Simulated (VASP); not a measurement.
A convergence study with VASP on ZnSe (zinc blende): a few settings are varied, all else stays as given below, so the limit is that of these other settings. The cell's lengths are 1 % over those of the tabulated start and one atom is moved, so it is off equilibrium.

```xyz
2
Lattice="0.0000 2.8634 2.8634 2.8634 0.0000 2.8634 2.8634 2.8634 0.0000" Properties=species:S:1:pos:R:3 pbc="T T T"
Zn     0.0000     0.0000     0.0000
Se     1.4923     1.4317     1.4317
```

Level of theory: PBE GGA, VASP's PBE PAW potentials (set 64) (plane waves; VASP). The last row used: LREAL = Auto, 600 eV cut-off, 7×7×7 Γ-centred mesh, Gaussian smearing of 0.050 eV, potentials Zn Se.

Gaps are read on the run's mesh, which can miss a band edge.

```json
[
 {"setting": "ENCUT = 300, LREAL = .FALSE., PREC = Normal", "E (eV/atom)": "-3.0107", "pressure (GPa)": "0.43", "gap on the mesh (eV)": "1.101", "plane waves": "561"},
 {"setting": "ENCUT = 400, LREAL = .FALSE., PREC = Normal", "E (eV/atom)": "-3.0102", "pressure (GPa)": "0.29", "gap on the mesh (eV)": "1.105", "plane waves": "877"},
 {"setting": "ENCUT = 500, LREAL = .FALSE., PREC = Normal", "E (eV/atom)": "-3.0107", "pressure (GPa)": "0.49", "gap on the mesh (eV)": "1.106", "plane waves": "1243"},
 {"setting": "ENCUT = 600, LREAL = .FALSE., PREC = Normal", "E (eV/atom)": "-3.0106", "pressure (GPa)": "0.48", "gap on the mesh (eV)": "1.106", "plane waves": "1584"},
 {"setting": "ENCUT = 500, LREAL = .FALSE., PREC = Accurate", "E (eV/atom)": "-3.0107", "pressure (GPa)": "0.49", "gap on the mesh (eV)": "1.106", "plane waves": "1243"},
 {"setting": "ENCUT = 600, LREAL = .FALSE., PREC = Accurate", "E (eV/atom)": "-3.0107", "pressure (GPa)": "0.48", "gap on the mesh (eV)": "1.106", "plane waves": "1584"},
 {"setting": "ENCUT = 300, LREAL = Auto, PREC = Normal", "E (eV/atom)": "-3.0106", "pressure (GPa)": "0.42", "gap on the mesh (eV)": "1.101", "plane waves": "561"},
 {"setting": "ENCUT = 400, LREAL = Auto, PREC = Normal", "E (eV/atom)": "-3.0101", "pressure (GPa)": "0.36", "gap on the mesh (eV)": "1.104", "plane waves": "877"},
 {"setting": "ENCUT = 500, LREAL = Auto, PREC = Normal", "E (eV/atom)": "-3.0110", "pressure (GPa)": "0.48", "gap on the mesh (eV)": "1.105", "plane waves": "1243"},
 {"setting": "ENCUT = 600, LREAL = Auto, PREC = Normal", "E (eV/atom)": "-3.0114", "pressure (GPa)": "0.51", "gap on the mesh (eV)": "1.105", "plane waves": "1584"},
 {"setting": "ENCUT = 300, LREAL = Auto, PREC = Accurate", "E (eV/atom)": "-3.0106", "pressure (GPa)": "0.43", "gap on the mesh (eV)": "1.101", "plane waves": "561"},
 {"setting": "ENCUT = 400, LREAL = Auto, PREC = Accurate", "E (eV/atom)": "-3.0104", "pressure (GPa)": "0.27", "gap on the mesh (eV)": "1.105", "plane waves": "877"},
 {"setting": "ENCUT = 500, LREAL = Auto, PREC = Accurate", "E (eV/atom)": "-3.0110", "pressure (GPa)": "0.51", "gap on the mesh (eV)": "1.106", "plane waves": "1243"},
 {"setting": "ENCUT = 600, LREAL = Auto, PREC = Accurate", "E (eV/atom)": "-3.0111", "pressure (GPa)": "0.46", "gap on the mesh (eV)": "1.105", "plane waves": "1584"}
]
```

Left out are rungs that failed or repeat a setting and relaxations that didn't move; long series are thinned to 24 rows.

The compound is ZnSe in the zinc blende structure. The cell was not relaxed at this level, it is distorted from the ideal structure.
